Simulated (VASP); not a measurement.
# 1T-ZrS2 monolayer and its bilayer

What are the lattice, gap and band positions of 1T-ZrS2 monolayer, and what does a second sheet change?

Calculated with VASP 6.6.1; PBE with D3(BJ); plane waves and PAW (Zr_sv, S), in the first sound run; inputs show where later runs differ.

## Step 1: The starting structure

The cell holds 3 atoms: 1 Zr and 2 S. Its edges and angles: a = 3.680 Å, b = 3.680 Å, c = 22.000 Å, α = 90.0°, β = 90.0°, γ = 120.0°. Vacuum lies along c.

Coordinates:

```
Zr S
1.0
     3.68000    0.00000    0.00000
    -1.84000    3.18697    0.00000
     0.00000    0.00000   22.00000
Zr S
1 2
Direct
  0.00000 0.00000 0.50000
  0.33333 0.66667 0.43182
  0.66667 0.33333 0.56818
```

## Step 2: Relaxing the monolayer

The sheet's cell relaxes in its plane with the atoms, while the vacuum is kept.

INCAR

```
SYSTEM = ZrS2
PREC = Normal
ENCUT = 350
EDIFF = 1E-06
NELM = 120
ISMEAR = 0
SIGMA = 0.03
LREAL = .FALSE.
ALGO = Normal
GGA = PE
IVDW = 12
NBANDS = 18
LASPH = .TRUE.
LORBIT = 11
LWAVE = .FALSE.
LCHARG = .FALSE.
KPAR = 4
IBRION = 2
NSW = 50
ISIF = 3
EDIFFG = -0.015
POTIM = 0.4
IDIPOL = 3
LDIPOL = .TRUE.
DIPOL = 0.5 0.5 0.5
LATTICE_CONSTRAINTS = .TRUE. .TRUE. .FALSE.
```

POSCAR

```
ZrS2
1.0
    3.6800000000      0.0000000000      0.0000000000
   -1.8400000000      3.1869734859      0.0000000000
    0.0000000000      0.0000000000     22.0000000000
Zr S
1 2
Direct
    0.0000000000      0.0000000000      0.5000000000
    0.3333333333      0.6666666667      0.4318181818
    0.6666666667      0.3333333333      0.5681818182
```

KPOINTS

```
Automatic mesh
0
Gamma
9 9 1
0 0 0
```

PAW data sets: Zr_sv and S (PBE family, release 64).

The run is started by

```console
$ mpirun -np 4 vasp_std
```

Log:

```text
[banner, memory and clock lines left out]
running    4 mpi-ranks, on    1 nodes
 distrk:  each k-point on    1 cores,    4 groups
 distr:  one band on    1 cores,    1 groups

 POSCAR found type information on POSCAR ZrS
 POSCAR found :  2 types and       3 ions
 LDA part: xc-table for (Slater+PW92), standard interpolation
 POSCAR, INCAR and KPOINTS ok, starting setup
 FFT: planning ... GRIDC
 FFT: planning ... GRID_SOFT
 FFT: planning ... GRID
 WAVECAR not read
 entering main loop
       N       E                     dE             d eps       ncg     rms          rms(c)
DAV:   1     0.122530843053E+03    0.12253E+03   -0.91395E+03   576   0.750E+02
DAV:   2    -0.829368644227E+01   -0.13082E+03   -0.12742E+03   592   0.195E+02
DAV:   3    -0.233256886999E+02   -0.15032E+02   -0.14996E+02   772   0.567E+01
DAV:   4    -0.236431161505E+02   -0.31743E+00   -0.31695E+00   612   0.857E+00
DAV:   5    -0.236570499984E+02   -0.13934E-01   -0.13931E-01   688   0.135E+00    0.148E+01
DAV:   6    -0.214579342826E+02    0.21991E+01   -0.74917E+00   500   0.148E+01    0.742E+00
DAV:   7    -0.214041503258E+02    0.53784E-01   -0.66555E-01   672   0.434E+00    0.319E+00
DAV:   8    -0.214070019089E+02   -0.28516E-02   -0.89002E-02   574   0.177E+00    0.596E-01
DAV:   9    -0.214056479229E+02    0.13540E-02   -0.95329E-03   576   0.639E-01    0.477E-01
DAV:  10    -0.214048813579E+02    0.76656E-03   -0.21069E-03   664   0.317E-01    0.230E-01
DAV:  11    -0.214047608958E+02    0.12046E-03   -0.23568E-04   584   0.881E-02    0.554E-02
DAV:  12    -0.214045730817E+02    0.18781E-03   -0.39015E-04   590   0.809E-02    0.643E-02
DAV:  13    -0.214046457456E+02   -0.72664E-04   -0.91275E-06   590   0.165E-02    0.338E-02
DAV:  14    -0.214049695713E+02   -0.32383E-03   -0.81377E-05   542   0.404E-02    0.357E-02
DAV:  15    -0.214050336467E+02   -0.64075E-04   -0.16232E-05   582   0.158E-02    0.246E-02
DAV:  16    -0.214051395761E+02   -0.10593E-03   -0.21458E-06   518   0.874E-03    0.605E-03
DAV:  17    -0.214052014441E+02   -0.61868E-04   -0.20947E-06   518   0.544E-03    0.550E-03
DAV:  18    -0.214052300273E+02   -0.28583E-04   -0.67752E-07   452   0.393E-03    0.184E-03
DAV:  19    -0.214052350536E+02   -0.50263E-05   -0.10890E-07   422   0.145E-03    0.977E-04
DAV:  20    -0.214052377250E+02   -0.26714E-05   -0.95529E-08   384   0.105E-03    0.446E-04
DAV:  21    -0.214052382861E+02   -0.56106E-06   -0.18154E-08   358   0.455E-04
   1 F= -.22122690E+02 E0= -.22122690E+02  d E =-.221227E+02
 curvature:   0.00 expect dE= 0.000E+00 dE for cont linesearch  0.000E+00
 trial: gam= 0.00000 g(F)=  0.269E-01 g(S)=  0.693E-01 ort = 0.000E+00 (trialstep = 0.100E+01)
 search vector abs. value=  0.963E-01
 bond charge predicted
       N       E                     dE             d eps       ncg     rms          rms(c)
DAV:   1    -0.216432934061E+02   -0.23806E+00   -0.11133E+01   444   0.262E+01    0.594E+00
DAV:   2    -0.214458076581E+02    0.19749E+00   -0.63024E-01   492   0.630E+00    0.193E+00
DAV:   3    -0.213932534623E+02    0.52554E-01   -0.17085E-01   594   0.280E+00    0.644E-01
DAV:   4    -0.213955556805E+02   -0.23022E-02   -0.18341E-02   748   0.723E-01    0.359E-01
DAV:   5    -0.213978671538E+02   -0.23115E-02   -0.77798E-03   710   0.439E-01    0.191E-01
DAV:   6    -0.213980788029E+02   -0.21165E-03   -0.55517E-04   630   0.134E-01    0.909E-02
DAV:   7    -0.213981256518E+02   -0.46849E-04   -0.16414E-04   736   0.663E-02    0.453E-02
DAV:   8    -0.213981458377E+02   -0.20186E-04   -0.10340E-05   582   0.227E-02    0.114E-02
DAV:   9    -0.213981613920E+02   -0.15554E-04   -0.14122E-06   450   0.766E-03    0.618E-03
DAV:  10    -0.213982053264E+02   -0.43934E-04   -0.58383E-06   548   0.987E-03    0.355E-03
DAV:  11    -0.213982316430E+02   -0.26317E-04   -0.27135E-06   538   0.568E-03    0.406E-03
DAV:  12    -0.213982483834E+02   -0.16740E-04   -0.67420E-07   486   0.376E-03    0.272E-03
DAV:  13    -0.213982579753E+02   -0.95920E-05   -0.15744E-07   440   0.211E-03    0.143E-03
DAV:  14    -0.213982644916E+02   -0.65162E-05   -0.18553E-07   442   0.175E-03    0.383E-04
DAV:  15    -0.213982652675E+02   -0.77598E-06   -0.14316E-08   400   0.693E-04
   2 F= -.22153440E+02 E0= -.22153440E+02  d E =-.307496E-01
[...]
3 F= -.22158646E+02 E0= -.22158646E+02  d E =-.359556E-01
[...]
4 F= -.22160303E+02 E0= -.22160303E+02  d E =-.165748E-02
 trial-energy change:   -0.001657  1 .order   -0.001660   -0.001908   -0.001412
 step:   3.6400(harm=  3.6400)  dis= 0.02101  next Energy=   -22.162315 (dE=-0.367E-02)
 bond charge predicted
       N       E                     dE             d eps       ncg     rms          rms(c)
DAV:   1    -0.214293674133E+02   -0.12454E-01   -0.75011E-01   446   0.585E+00    0.741E-01
DAV:   2    -0.214246784563E+02    0.46890E-02   -0.43988E-02   546   0.154E+00    0.365E-01
DAV:   3    -0.214231784520E+02    0.15000E-02   -0.22054E-03   590   0.346E-01    0.215E-01
DAV:   4    -0.214228312627E+02    0.34719E-03   -0.15773E-03   696   0.225E-01    0.107E-01
DAV:   5    -0.214228835434E+02   -0.52281E-04   -0.23090E-04   734   0.802E-02    0.504E-02
DAV:   6    -0.214228923729E+02   -0.88294E-05   -0.11680E-04   716   0.521E-02    0.576E-03
DAV:   7    -0.214228945580E+02   -0.21852E-05   -0.57780E-06   516   0.162E-02    0.483E-03
DAV:   8    -0.214228948256E+02   -0.26750E-06   -0.53862E-07   316   0.433E-03
   5 F= -.22162303E+02 E0= -.22162303E+02  d E =-.365716E-02
 curvature:  -1.86 expect dE=-0.134E-04 dE for cont linesearch -0.312E-07
 trial: gam=-0.00815 g(F)=  0.924E-06 g(S)=  0.631E-05 ort = 0.588E-05 (trialstep = 0.148E+01)
 search vector abs. value=  0.727E-05
 reached required accuracy - stopping structural energy minimisation
```

Run time: 33 s. Hardware: 4 MPI ranks of AMD EPYC 7R43, shared host; peak memory 0.72 GiB; 2 min of CPU time.

Lines that name or quote the potential files are left out of all logs, and their timing lines are given in words.

Parts of OUTCAR (step 2):

```text
ion  position               nearest neighbor table
   1  0.000  0.000  0.500-   2 2.60   3 2.60   2 2.60   3 2.60   3 2.60   2 2.60
   2  0.333  0.667  0.432-   1 2.60   1 2.60   1 2.60
   3  0.667  0.333  0.568-   1 2.60   1 2.60   1 2.60

  LATTYP: Found a hexagonal cell.
 ALAT       =     3.6800000000
 C/A-ratio  =     5.9782608696

 Subroutine GETGRP returns: Found 12 space group operations
 (whereof 12 operations were pure point group operations)

The static configuration has the point symmetry D_3d.

 Found     12 irreducible k-points:

   k-points           NKPTS =     12   k-points in BZ     NKDIM =     12   number of bands    NBANDS=     18

   dimension x,y,z NGX =    18 NGY =   18 NGZ =  108
   dimension x,y,z NGXF=    36 NGYF=   36 NGZF=  216

   ENCUT  =  350.0 eV  25.72 Ry    5.07 a.u.   5.61  5.61 33.56*2*pi/ulx,y,z

   NELECT =      24.0000    total number of electrons

 k-points in reciprocal lattice and weights: Automatic mesh
   0.00000000  0.00000000  0.00000000       0.012
   0.11111111  0.00000000  0.00000000       0.074
   0.22222222 -0.00000000  0.00000000       0.074
   0.33333333 -0.00000000  0.00000000       0.074
   0.44444444 -0.00000000  0.00000000       0.074
   0.11111111  0.11111111  0.00000000       0.074
   0.22222222  0.11111111  0.00000000       0.148
   0.33333333  0.11111111  0.00000000       0.148
   0.44444444  0.11111111  0.00000000       0.074
   0.22222222  0.22222222  0.00000000       0.074
   0.33333333  0.22222222  0.00000000       0.148
   0.33333333  0.33333333  0.00000000       0.025

 Edisp (eV)   -0.74339

 dipolmoment           0.000000      0.000000      0.000000 electrons x Angstroem

 average (electrostatic) potential at core
       1 -87.2600       2 -93.7826       3 -93.7826

 E-fermi :  -3.2860

 k-point     1 :       0.0000    0.0000    0.0000
  band No.  band energies     occupation
    ...
      8      -6.0480      2.00000
      9      -6.0480      2.00000
     10      -4.3429      2.00000
     11      -3.4390      2.00000
     12      -3.4389      2.00000
     13      -1.7562      0.00000
     14      -1.7562      0.00000
     15      -0.8891      0.00000
     16       1.7801      0.00000
     17       1.7801      0.00000
    ...

 k-point     2 :       0.1111    0.0000    0.0000
  band No.  band energies     occupation
    ...
      8      -6.3062      2.00000
      9      -5.9747      2.00000
     10      -4.2142      2.00000
     11      -4.0650      2.00000
     12      -3.7670      2.00000
     13      -1.6910      0.00000
     14      -1.3496      0.00000
     15      -0.7076      0.00000
     16       1.2645      0.00000
     17       1.7103      0.00000
    ...

 k-point     3 :       0.2222   -0.0000    0.0000
  band No.  band energies     occupation
    ...
      8      -6.5357      2.00000
      9      -5.8321      2.00000
     10      -5.4763      2.00000
     11      -4.2173      2.00000
     12      -3.9006      2.00000
     13      -1.8989      0.00000
     14      -0.7064      0.00000
     15      -0.3140      0.00000
     16       1.0595      0.00000
     17       1.6985      0.00000
    ...

 Edisp (eV)   -0.73941

  Total       0.01566     0.01566    -0.11144    -0.00000     0.00000    -0.00000
  in kB       0.09924     0.09924    -0.70629    -0.00000     0.00000    -0.00000
  external pressure =       -0.17 kB  Pullay stress =        0.00 kB

  energy-cutoff  :      350.00
  volume of cell :      252.78
      direct lattice vectors                 reciprocal lattice vectors
     3.642490263  0.000000000  0.000000000     0.274537453  0.158504272  0.000000000
    -1.821245132  3.154489101  0.000000000    -0.000000000  0.317008545  0.000000000
     0.000000000  0.000000000 22.000000000     0.000000000  0.000000000  0.045454545

 POSITION                                       TOTAL-FORCE (eV/Angst)
 -----------------------------------------------------------------------------------
     -0.00000      0.00000     11.00000         0.000000      0.000000     -0.000000
     -0.00000      2.10299      9.53768        -0.000000     -0.000000     -0.003459
      1.82125      1.05150     12.46232         0.000000      0.000000      0.003459
 -----------------------------------------------------------------------------------
    total drift:                                0.000000     -0.000000     -0.000000

  FREE ENERGIE OF THE ION-ELECTRON SYSTEM (eV)
  ---------------------------------------------------
  free  energy   TOTEN  =       -22.1623031132 eV

  energy  without entropy=      -22.1623031132  energy(sigma->0) =      -22.16230311

 reached required accuracy - stopping structural energy minimisation

 vacuum level on the upper side and lower side of the slab         2.826         2.826

 total charge
# of ion       s       p       d       tot
------------------------------------------
    1        2.172   6.025   1.443   9.640
    2        1.345   2.414   0.000   3.759
    3        1.345   2.414   0.000   3.759
--------------------------------------------------
tot          4.862  10.854   1.443  17.158

[... 3 further parts left out ...]
```

CONTCAR:

```
ZrS2
   1.00000000000000
     3.6424902634766281    0.0000000000000000    0.0000000000000000
    -1.8212451317383140    3.1544891011823313    0.0000000000000000
     0.0000000000000000    0.0000000000000000   22.0000000000000000
  Zr              S
     1     2
Direct
     0.0000000000000000    0.0000000000000000    0.5000000000000000
     0.3333333332999970    0.6666666667000030    0.4335309668237637
     0.6666666667000030    0.3333333332999970    0.5664690331762363
```

The gap is read on the k-mesh alone, so it is an upper bound where the band edges lie off the mesh. The run keeps the 12 symmetry operations of its start, so it cannot find a distortion of lower symmetry.

The steps of the relaxation:

```
step  energy less that of the first step (eV)  largest force (eV/Å)  pressure (GPa)  volume (Å³)
   1                                   0.0000                0.5909           -1.07       258.02
   2                                  -0.0308                0.0458            0.37       247.23
   3                                  -0.0360                0.1367           -0.05       250.11
   4                                  -0.0376                0.1002           -0.04       250.81
   5                                  -0.0396                0.0035           -0.02       252.78
```

```
cell as run  before  after  change
      a (Å)   3.680  3.642  -1.0 %
      b (Å)   3.680  3.642  -1.0 %
```

The atoms that moved most (Å, along periodic axes as changes of fractional coordinates times the final cell, across vacuum about the mean position):

```
atom     dx     dy      dz  length
  S2  0.000  0.000   0.038   0.038
  S3  0.000  0.000  -0.038   0.038
```

The relaxed structure:

```cif
data_structure
_symmetry_space_group_name_H-M 'P 1'
_symmetry_Int_Tables_number 1
_cell_length_a 3.6425
_cell_length_b 3.6425
_cell_length_c 22.0000
_cell_angle_alpha 90.000
_cell_angle_beta 90.000
_cell_angle_gamma 120.000
_cell_volume 252.78
loop_
_atom_site_label
_atom_site_type_symbol
_atom_site_fract_x
_atom_site_fract_y
_atom_site_fract_z
_atom_site_occupancy
Zr1 Zr 0.00000 0.00000 0.50000 1
S2 S 0.33333 0.66667 0.43353 1
S3 S 0.66667 0.33333 0.56647 1
```

Numbers from this step:

- electronic cycles: 65
- electrons: 24
- free energy (TOTEN): -22.16 eV
- Fermi energy: -3.286 eV
- metallic: no
- dipole moment: 0, 0, 0 e·Å
- gap on the k-mesh: 1.103 eV
- least direct gap on the k-mesh: 1.683 eV

The run ended after 5 ionic steps, 0.040 eV below its first step, once forces and stress met EDIFFG = -0.015.

## Step 3: A second relaxation

The plane waves were chosen for the start cell, so the relaxation is repeated from its end.

Changes to INCAR since step 2:

```diff
@@ -18,3 +18,3 @@
 IBRION = 2
-NSW = 50
+NSW = 30
 ISIF = 3
```

POSCAR

```
ZrS2
1.0
    3.6424902635      0.0000000000      0.0000000000
   -1.8212451317      3.1544891012      0.0000000000
    0.0000000000      0.0000000000     22.0000000000
Zr S
1 2
Direct
    0.0000000000      0.0000000000      0.5000000000
    0.3333333333      0.6666666667      0.4335309668
    0.6666666667      0.3333333333      0.5664690332
```

KPOINTS is that of step 2.

The run is started by

```console
$ mpirun -np 4 vasp_std
```

Log:

```text
[... set-up lines as in an earlier step ...]
 entering main loop
       N       E                     dE             d eps       ncg     rms          rms(c)
DAV:   1     0.139229739091E+03    0.13923E+03   -0.91097E+03   544   0.750E+02
DAV:   2    -0.742606247070E+01   -0.14666E+03   -0.14436E+03   580   0.205E+02
DAV:   3    -0.232183588461E+02   -0.15792E+02   -0.15749E+02   808   0.600E+01
DAV:   4    -0.235249468852E+02   -0.30659E+00   -0.30606E+00   590   0.883E+00
DAV:   5    -0.235434194654E+02   -0.18473E-01   -0.18467E-01   710   0.152E+00    0.162E+01
DAV:   6    -0.214766535243E+02    0.20668E+01   -0.70268E+00   512   0.145E+01    0.792E+00
DAV:   7    -0.214183298364E+02    0.58324E-01   -0.71245E-01   674   0.444E+00    0.320E+00
DAV:   8    -0.214230119684E+02   -0.46821E-02   -0.76099E-02   592   0.166E+00    0.659E-01
DAV:   9    -0.214209802260E+02    0.20317E-02   -0.84700E-03   592   0.585E-01    0.440E-01
DAV:  10    -0.214199401923E+02    0.10400E-02   -0.28468E-03   640   0.346E-01    0.253E-01
DAV:  11    -0.214199477586E+02   -0.75664E-05   -0.28779E-04   580   0.117E-01    0.550E-02
DAV:  12    -0.214197394851E+02    0.20827E-03   -0.53473E-04   592   0.912E-02    0.500E-02
DAV:  13    -0.214198053166E+02   -0.65831E-04   -0.12555E-05   584   0.188E-02    0.284E-02
DAV:  14    -0.214202362004E+02   -0.43088E-03   -0.59375E-05   552   0.368E-02    0.267E-02
DAV:  15    -0.214203114181E+02   -0.75218E-04   -0.27461E-05   572   0.199E-02    0.155E-02
DAV:  16    -0.214204469505E+02   -0.13553E-03   -0.39858E-06   564   0.105E-02    0.384E-03
DAV:  17    -0.214204983620E+02   -0.51411E-04   -0.11190E-06   504   0.421E-03    0.289E-03
DAV:  18    -0.214205245342E+02   -0.26172E-04   -0.63398E-07   458   0.333E-03    0.148E-03
DAV:  19    -0.214205323997E+02   -0.78655E-05   -0.27767E-07   442   0.197E-03    0.454E-04
DAV:  20    -0.214205339274E+02   -0.15277E-05   -0.47423E-08   386   0.784E-04    0.349E-04
DAV:  21    -0.214205344673E+02   -0.53982E-06   -0.18988E-08   376   0.441E-04
   1 F= -.22159943E+02 E0= -.22159943E+02  d E =-.221599E+02
 curvature:   0.00 expect dE= 0.000E+00 dE for cont linesearch  0.000E+00
 trial: gam= 0.00000 g(F)=  0.129E-05 g(S)=  0.102E-05 ort = 0.000E+00 (trialstep = 0.100E+01)
 search vector abs. value=  0.231E-05
 reached required accuracy - stopping structural energy minimisation
```

Wall time 11 s (4 MPI ranks); peak memory 0.68 GiB.

Parts of OUTCAR (step 3):

```text
  LATTYP: Found a hexagonal cell.
 ALAT       =     3.6424902635
 C/A-ratio  =     6.0398239689

The static configuration has the point symmetry D_3d.

 Found     12 irreducible k-points:

   ENCUT  =  350.0 eV  25.72 Ry    5.07 a.u.   5.56  5.56 33.56*2*pi/ulx,y,z

   NELECT =      24.0000    total number of electrons

 E-fermi :  -3.2878

 k-point     1 :       0.0000    0.0000    0.0000
  band No.  band energies     occupation
    ...
      8      -6.0509      2.00000
      9      -6.0509      2.00000
     10      -4.3454      2.00000
     11      -3.4417      2.00000
     12      -3.4417      2.00000
     13      -1.7592      0.00000
     14      -1.7592      0.00000
     15      -0.8919      0.00000
     16       1.7772      0.00000
     17       1.7772      0.00000
    ...

 k-point     2 :       0.1111   -0.0000    0.0000
  band No.  band energies     occupation
    ...
      8      -6.3091      2.00000
      9      -5.9775      2.00000
     10      -4.2169      2.00000
     11      -4.0676      2.00000
     12      -3.7697      2.00000
     13      -1.6939      0.00000
     14      -1.3525      0.00000
     15      -0.7104      0.00000
     16       1.2616      0.00000
     17       1.7077      0.00000
    ...

 Edisp (eV)   -0.73941

  Total       0.00631     0.00631    -0.10918     0.00000     0.00000     0.00000
  in kB       0.03997     0.03997    -0.69202     0.00000     0.00000     0.00000
  external pressure =       -0.20 kB  Pullay stress =        0.00 kB

  energy-cutoff  :      350.00
  volume of cell :      252.78
      direct lattice vectors                 reciprocal lattice vectors
     3.642490264  0.000000000  0.000000000     0.274537453  0.158504272  0.000000000
    -1.821245132  3.154489101  0.000000000     0.000000000  0.317008545  0.000000000
     0.000000000  0.000000000 22.000000000     0.000000000  0.000000000  0.045454545

 POSITION                                       TOTAL-FORCE (eV/Angst)
 -----------------------------------------------------------------------------------
      0.00000      0.00000     11.00000         0.000000      0.000000      0.000000
     -0.00000      2.10299      9.53768        -0.000000     -0.000000     -0.004088
      1.82125      1.05150     12.46232         0.000000      0.000000      0.004088
 -----------------------------------------------------------------------------------
    total drift:                                0.000000      0.000000      0.000000

  FREE ENERGIE OF THE ION-ELECTRON SYSTEM (eV)
  ---------------------------------------------------
  free  energy   TOTEN  =       -22.1599427548 eV

  energy  without entropy=      -22.1599427548  energy(sigma->0) =      -22.15994275

 vacuum level on the upper side and lower side of the slab         2.867         2.867

[... 6 parts as in an earlier step ...]

[... 7 further parts left out ...]
```

CONTCAR:

```
ZrS2
   1.00000000000000
     3.6424902635000000    0.0000000000000000    0.0000000000000000
    -1.8212451317000000    3.1544891011999998    0.0000000000000000
     0.0000000000000000    0.0000000000000000   22.0000000000000000
  Zr              S
     1     2
Direct
     0.0000000000000000    0.0000000000000000    0.5000000000000000
     0.3333333332999970    0.6666666667000030    0.4335309667999994
     0.6666666667000030    0.3333333332999970    0.5664690332000006
```

Little changed from the start: no atom moved by 0.005 Å and no cell edge by 0.1 %.

This step gave:

```
electronic cycles              : 21
Fermi energy                   : -3.288 eV
least direct gap on the k-mesh : 1.682 eV
```

The start already met the threshold, so nothing moved.

(Continued in part 2 of 6.)

[Lines on the potential files, build, host, timing and source positions are cut from VASP's logs without a mark.]

[Logs are printed without paths, hosts, clocks, repeated set-up lines and the standing remarks that a program may print on its own settings, such as how far it seeks lower states.]

[Hosts, paths, dates, database ids (printed as entryN), source tags and the programs' standing remarks are cut or masked in the printed files.]

[Runs that stopped without an error message from VASP are left out.]

[In band tables of VASP the shares of atoms and orbitals are scaled to a sum of 1 inside the atoms' spheres.]
